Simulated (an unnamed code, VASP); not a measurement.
# GaH9C3 (trimethylgallium) in two plane-wave programs, part 2 of 2

Aim: how closely do two programs agree when they are given the same cell, functional and k mesh? The cell is taken from a series of runs on this material, whose earlier steps may have relaxed, scaled, displaced or heated it; both programs get it as it stands.

VASP 6.6.1 and the unnamed code.

So far: The structure; the unnamed code: single point, HSE06 with D3(BJ); VASP: single point, HSE06 with D3(BJ).

## 3. VASP: single point, HSE06 with D3(BJ) (continued)

Level of this step: HSE06 with D3(BJ); plane waves and PAW (Ga_h, C_h, H_h) (VASP).

Numbers of over 12 decimals in the logs are rounded to 6 here.

OUTCAR, selected parts (step 3):

```text
ion  position               nearest neighbor table
   1  0.507  0.500  0.509-
   2  0.508  0.500  0.382-   5 1.10   6 1.10   7 1.10
   3  0.621  0.500  0.573-   8 1.10   9 1.10  10 1.10
   4  0.392  0.501  0.571-  11 1.10  13 1.10  12 1.10
   5  0.573  0.481  0.356-   2 1.10
   6  0.457  0.456  0.357-   2 1.10
   7  0.492  0.566  0.359-   2 1.10
   8  0.612  0.500  0.643-   3 1.10
   9  0.661  0.443  0.555-   3 1.10
  10  0.660  0.558  0.556-   3 1.10
  11  0.336  0.520  0.530-   4 1.10
  12  0.379  0.434  0.596-   4 1.10
  13  0.395  0.544  0.627-   4 1.10

  LATTYP: Found a simple orthorhombic cell.
 ALAT       =    15.0000000000
 B/A-ratio  =     1.0200000000
 C/A-ratio  =     1.0400000000

 Subroutine GETGRP returns: Found  1 space group operations
 (whereof  1 operations were pure point group operations)

The static configuration has the point symmetry C_1 .

 Found      1 irreducible k-points:

   k-points           NKPTS =      1   k-points in BZ     NKDIM =      1   number of bands    NBANDS=     30

   dimension x,y,z NGX =   160 NGY =  160 NGZ =  160
   dimension x,y,z NGXF=   320 NGYF=  320 NGZF=  320

   ENCUT  =  970.0 eV  71.29 Ry    8.44 a.u.  38.09 38.85 39.62*2*pi/ulx,y,z

   NELECT =      34.0000    total number of electrons

 k-points in reciprocal lattice and weights: Automatic mesh
   0.00000000  0.00000000  0.00000000       1.000

  exchange ACFDT corr.  =         0.00000000  see jH, gK, PRB 81, 115126

 average (electrostatic) potential at core
       1-109.0952       2 -77.9470       3 -77.9488       4 -77.9512       5 -39.6113
       6 -39.6784       7 -39.7677       8 -39.6001       9 -39.7251      10 -39.7368
      11 -39.6168      12 -39.7739      13 -39.6753

 E-fermi :  -6.5739

 k-point     1 :       0.0000    0.0000    0.0000
  band No.  band energies     occupation
    ...
     13     -10.1231      2.00000
     14     -10.1147      2.00000
     15     -10.0315      2.00000
     16      -6.8536      2.00000
     17      -6.8503      2.00000
     18      -0.7382      0.00000
     19      -0.4878      0.00000
     20       0.2882      0.00000
     21       0.3154      0.00000
     22       0.3194      0.00000
    ...

 Edisp (eV)   -0.15141

  Total      -1.18649    -0.96827    -1.20027     0.00623    -0.01336     0.00116
  in kB      -0.53097    -0.43331    -0.53713     0.00279    -0.00598     0.00052
  external pressure =       -0.50 kB  Pullay stress =        0.00 kB

  energy-cutoff  :      970.00
  volume of cell :     3580.20
      direct lattice vectors                 reciprocal lattice vectors
    15.000000000  0.000000000  0.000000000     0.066666667  0.000000000  0.000000000
     0.000000000 15.300000000  0.000000000     0.000000000  0.065359477  0.000000000
     0.000000000  0.000000000 15.600000000     0.000000000  0.000000000  0.064102564

 POSITION                                       TOTAL-FORCE (eV/Angst)
 -----------------------------------------------------------------------------------
      7.60755      7.65214      7.94087         0.000696     -0.002289     -0.005797
      7.62450      7.64617      5.96279        -0.008527      0.015202     -0.043692
      9.31590      7.65153      8.93677         0.054686     -0.001528      0.012023
      5.88570      7.65918      8.91290        -0.042144     -0.012672      0.039335
      8.60025      7.36114      5.55064        -0.201314      0.055081      0.077133
      6.85500      6.97221      5.56265         0.158637      0.130041      0.073294
      7.38555      8.65689      5.59806         0.048339     -0.197381      0.063708
      9.17385      7.64281     10.02409         0.035251      0.001800     -0.218233
      9.91860      6.77637      8.65394        -0.118548      0.170923      0.062965
      9.90555      8.54046      8.66892        -0.113656     -0.171045      0.059373
      5.04270      7.94896      8.27362         0.167634     -0.055853      0.133908
      5.68530      6.64663      9.29588         0.034113      0.199341     -0.075268
      5.92335      8.32825      9.78323        -0.015168     -0.131620     -0.178750
 -----------------------------------------------------------------------------------
    total drift:                                0.002370      0.000256      0.000693

  FREE ENERGIE OF THE ION-ELECTRON SYSTEM (eV)
  ---------------------------------------------------
  free  energy   TOTEN  =       -71.5215610839 eV

  energy  without entropy=      -71.5215610839  energy(sigma->0) =      -71.52156108

 total charge
# of ion       s       p       d       tot
------------------------------------------
    1        0.696   0.434   9.776  10.906
    2        0.445   1.019   0.000   1.464
    3        0.445   1.019   0.000   1.464
    4        0.445   1.019   0.000   1.464
    5        0.357   0.012   0.000   0.369
    6        0.356   0.012   0.000   0.367
    7        0.353   0.012   0.000   0.365
    8        0.357   0.012   0.000   0.369
    9        0.354   0.012   0.000   0.366
   10        0.354   0.012   0.000   0.366
   11        0.357   0.012   0.000   0.369
   12        0.353   0.012   0.000   0.365
   13        0.356   0.012   0.000   0.367
--------------------------------------------------
tot          5.230   3.595   9.776  18.601
```

## 4. Differences

Known differences besides the potentials themselves: exact exchange at q = 0 is treated differently, which shows on coarse meshes; VASP keeps PBE cores, the unnamed code makes them for the functional; the cutoff is 420 eV in the unnamed code and 970 eV in VASP; VASP takes a coarser grid for exact exchange (PRECFOCK = Fast). Total energies have different zeros and are not compared.

The two programs side by side:

```csv
quantity,unnamed code,VASP,difference
gap on the k mesh (eV),6.111,6.112,-0.001
```

Forces on 8 of the 13 atoms, those with the largest forces and the largest differences (eV/Å; atoms numbered as in POSCAR):

```csv
atom,"unnamed code x, y, z","VASP x, y, z"
H5,"-0.214, 0.059, 0.081","-0.201, 0.055, 0.077"
H6,"0.169, 0.139, 0.077","0.159, 0.130, 0.073"
H8,"0.038, 0.002, -0.231","0.035, 0.002, -0.218"
H9,"-0.125, 0.182, 0.067","-0.119, 0.171, 0.063"
H10,"-0.120, -0.183, 0.063","-0.114, -0.171, 0.059"
H11,"0.177, -0.060, 0.143","0.168, -0.056, 0.134"
H12,"0.036, 0.212, -0.079","0.034, 0.199, -0.075"
H13,"-0.017, -0.140, -0.189","-0.015, -0.132, -0.179"
```

The forces differ by 7.0 meV/Å r.m.s., which is 6.6 % of the r.m.s. force of 0.106 eV/Å (both taken over all components).

## 5. Results

```json
{
  "r.m.s. force difference (single point, HSE06 with D3(BJ))": "7.0 meV/Å"
}
```

In words: The r.m.s. force difference is 7.0 meV/Å (single point, HSE06 with D3(BJ)), within the 12 meV/Å picked in this series as the mark of a large difference. Such differences can come from data sets, numerical settings and the points named under the comparisons, not from the functional's error against experiment.

Wall times of the underlying runs (SCF, HSE06+D3(BJ), GaH9C3, 13 atoms, k-mesh 1×1×1), on shared hosts:

| program | cutoff | hardware | wall time |
| --- | --- | --- | --- |
| VASP | 970 eV | 1 × NVIDIA H100 80GB HBM3 (shared with other runs) with 1 MPI rank × 3 threads of AMD EPYC 7R13 (Zen 3) | not given |
| unnamed code | 420 eV | 4 threads of Intel Xeon at 2.70GHz | 31 s |

[Lines on the potential files, build, host, timing and source positions are cut from VASP's logs without a mark.]

[Logs are printed without paths, hosts, clocks, repeated set-up lines and the standing remarks that a program may print on its own settings, such as how far it seeks lower states.]

[Hosts, paths, dates, database ids (printed as entryN), source tags and the programs' standing remarks are cut or masked in the printed files.]

[VASP runs that did not converge can be left out without a line of their own.]
